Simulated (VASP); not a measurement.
OSZICAR of a VASP run on HgSe (zinc blende):

**OSZICAR**
```
       N       E                     dE             d eps       ncg     rms          rms(c)
DAV:   1     0.961199126455E+02    0.96120E+02   -0.74431E+03   762   0.986E+02
DAV:   2    -0.135047293021E+01   -0.97470E+02   -0.92911E+02   869   0.258E+02
DAV:   3    -0.510225578598E+01   -0.37518E+01   -0.37391E+01   909   0.516E+01
DAV:   4    -0.512004747246E+01   -0.17792E-01   -0.17790E-01   814   0.365E+00
DAV:   5    -0.512014876445E+01   -0.10129E-03   -0.10129E-03   899   0.259E-01    0.768E+00
RMM:   6    -0.482599660920E+01    0.29415E+00   -0.62813E-01   754   0.616E+00    0.619E+00
RMM:   7    -0.481220663754E+01    0.13790E-01   -0.11733E-01   754   0.197E+00    0.234E+00
RMM:   8    -0.480904034048E+01    0.31663E-02   -0.55873E-03   754   0.716E-01    0.597E-01
RMM:   9    -0.480889967559E+01    0.14066E-03   -0.99641E-04   754   0.271E-01    0.121E-01
RMM:  10    -0.480890539516E+01   -0.57196E-05   -0.94598E-05   754   0.970E-02
   1 F= -.48089054E+01 E0= -.48088301E+01  d E =-.480891E+01
```

### Question
Which electronic solver shows in the log?

### Answer
It is blocked Davidson (ALGO = Normal, or the opening steps of other solvers) and then RMM-DIIS (ALGO = Fast or VeryFast). The INCAR had ALGO = Fast.

### Question
Can the final energy be trusted as converged?

### Answer
The run converged. It stopped with EDIFF = 1E-5, NELM = 100, NSW = 20 and EDIFFG = -0.03 after 1 ionic step (PBEsol GGA, plane waves, VASP's PBE PAW potentials (set 64)).

The compound is HgSe in the zinc blende structure. It was relaxed first.
